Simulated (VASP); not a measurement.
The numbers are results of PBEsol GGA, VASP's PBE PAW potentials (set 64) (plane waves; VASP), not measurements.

VASP input:

**INCAR**
```
ALGO = Normal
EDIFF = 1E-7
ENCUT = 400
GGA = PS
ISIF = 2
ISMEAR = -5
LASPH = .True.
LCHARG = .True.
LMAXMIX = 4
LORBIT = 11
LREAL = .False.
LWAVE = .False.
NEDOS = 601
NELM = 100
PREC = Accurate
SYSTEM = In
```

**POSCAR**
```
In
1.0
  1.6818863045   0.9710374930   5.2237180605
 -1.6818863045   0.9710374930   5.2237180605
  0.0000000000  -1.9420749861   5.2237180605
In
2
direct
  0.2499459721   0.2499459721   0.2499459721
  0.7500540279   0.7500540279   0.7500540279
```

**KPOINTS**
```
Automatic mesh
0
Gamma
14 14 14
0 0 0
```

POTCAR, in this order: In_d (PBE.64 set). Program: vasp_std.

Output of the run:

OSZICAR:
```
       N       E                     dE             d eps       ncg     rms          rms(c)
DAV:   1     0.179337106416E+03    0.17934E+03   -0.11915E+04  9802   0.184E+03
DAV:   2     0.463443746794E+01   -0.17470E+03   -0.17330E+03  9807   0.361E+02
DAV:   3    -0.581379891875E+01   -0.10448E+02   -0.10406E+02 12100   0.113E+02
DAV:   4    -0.604006281257E+01   -0.22626E+00   -0.22584E+00 11791   0.185E+01
DAV:   5    -0.605197916024E+01   -0.11916E-01   -0.11921E-01 14540   0.316E+00    0.344E+00
DAV:   6    -0.597762513986E+01    0.74354E-01   -0.14910E-01 12796   0.720E+00    0.157E+00
DAV:   7    -0.596356799251E+01    0.14057E-01   -0.40087E-02 12790   0.334E+00    0.399E-01
DAV:   8    -0.596226937045E+01    0.12986E-02   -0.19615E-03 11539   0.718E-01    0.278E-02
DAV:   9    -0.596227959259E+01   -0.10222E-04   -0.54576E-05 14854   0.716E-02    0.169E-02
DAV:  10    -0.596228134209E+01   -0.17495E-05   -0.32537E-06 13627   0.266E-02    0.891E-03
DAV:  11    -0.596228249453E+01   -0.11524E-05   -0.67514E-07  8672   0.926E-03    0.963E-04
DAV:  12    -0.596228261663E+01   -0.12210E-06   -0.92708E-08  5841   0.594E-03    0.376E-04
DAV:  13    -0.596228255664E+01    0.59986E-07   -0.28775E-08  5559   0.239E-03
   1 F= -.59622826E+01 E0= -.59622826E+01  d E =0.000000E+00
```

### OUTCAR
```
------------------------ aborting loop because EDIFF is reached ----------------------------------------
  FORCE on cell =-STRESS in cart. coord.  units (eV):
  Direction    XX          YY          ZZ          XY          YZ          ZX
  --------------------------------------------------------------------------------------
  Total       -0.0388756     -0.0388756      0.1475575      0.0000000     -0.0000000      0.0000000
  in kB       -1.2168130     -1.2168130      4.6185765      0.0000000     -0.0000000      0.0000000
  external PRESSURE =       0.7283168 kB  Pullay stress =       0.0000000 kB
  volume of cell :       51.19
      direct lattice vectors                 reciprocal lattice vectors
     1.681886305  0.971037493  5.223718061     0.297285256  0.171637725  0.063811509
    -1.681886305  0.971037493  5.223718061    -0.297285256  0.171637725  0.063811509
     0.000000000 -1.942074986  5.223718061     0.000000000 -0.343275451  0.063811509
 POSITION                                       TOTAL-FORCE (eV/Angst)
 -----------------------------------------------------------------------------------
      0.00000     -0.00000      3.91694         0.000000      0.000000     -0.002471
      0.00000     -0.00000     11.75421         0.000000     -0.000000      0.002471
 -----------------------------------------------------------------------------------
    total drift:                                0.000000     -0.000000      0.000000
  FREE ENERGIE OF THE ION-ELECTRON SYSTEM (eV)
  ---------------------------------------------------
  free  energy   TOTEN  =        -5.9622825566 eV

  energy  without entropy=       -5.9622825566  energy(sigma->0) =       -5.96228256

 total charge

# of ion       s       p       d       tot
------------------------------------------
    1        0.995   0.505   9.851  11.352
    2        0.995   0.505   9.851  11.352
--------------------------------------------------
tot          1.991   1.011  19.702  22.704
```
(Selected blocks of OUTCAR.)

OUTCAR:
```
 val. band max:        7.8570127851   @ k =   0.3571   0.0714   0.0714

 cond. band min:       7.4001244650   @ k =  -0.3571   0.3571   0.0000


 Fermi energy:         7.6485743065

 k-point     1 :       0.0000    0.0000    0.0000
  band No.  band energies     occupation
      1      -7.0346      2.00000
      2      -6.9879      2.00000
      3      -6.9879      2.00000
      4      -6.9527      2.00000
      5      -6.9527      2.00000
      6      -6.9136      2.00000
      7      -6.7695      2.00000
      8      -6.7695      2.00000
      9      -6.5879      2.00000
     10      -6.5879      2.00000
     11      -2.1133      2.00000
     12       3.8255      2.00000
     13       4.3072      2.00000
     14      15.5111      0.00000
     15      15.5111      0.00000
     16      17.8978      0.00000
     17      17.9041      0.00000

 k-point     2 :       0.0714    0.0000    0.0000
  band No.  band energies     occupation
      1      -7.0235      2.00000
      2      -6.9904      2.00000
      3      -6.9786      2.00000
      4      -6.9554      2.00000
      5      -6.9391      2.00000
      6      -6.9068      2.00000
      7      -6.7748      2.00000
      8      -6.7650      2.00000
      9      -6.6032      2.00000
     10      -6.5928      2.00000
     11      -2.0123      2.00000
     12       3.7751      2.00000
     13       4.5598      2.00000
     14      14.4858      0.00000
     15      15.2361      0.00000
     16      16.9350      0.00000
     17      17.4141      0.00000

 k-point     3 :       0.1429    0.0000   -0.0000
  band No.  band energies     occupation
      1      -7.0034      2.00000
      2      -6.9981      2.00000
      3      -6.9535      2.00000
      4      -6.9520      2.00000
      5      -6.9010      2.00000
      6      -6.8882      2.00000
      7      -6.7890      2.00000
      8      -6.7510      2.00000
      9      -6.6457      2.00000
     10      -6.6069      2.00000
     11      -1.7074      2.00000
...
```

For a metal the tetrahedron method with Blöchl corrections gives inexact stress and forces. Unless said otherwise, spin-orbit coupling is left out, though it shifts the bands of the heavy elements here.

The structure was generated: In was put into the A7 type (R-3m), which need not be its known phase. It was relaxed first, which changed the volume by -5 % and all but removed the A7 distortion: the atoms sit almost exactly at 1/4 and 3/4 of the cell's diagonal, so this is nearly a simple rhombohedral lattice with one atom per primitive cell.
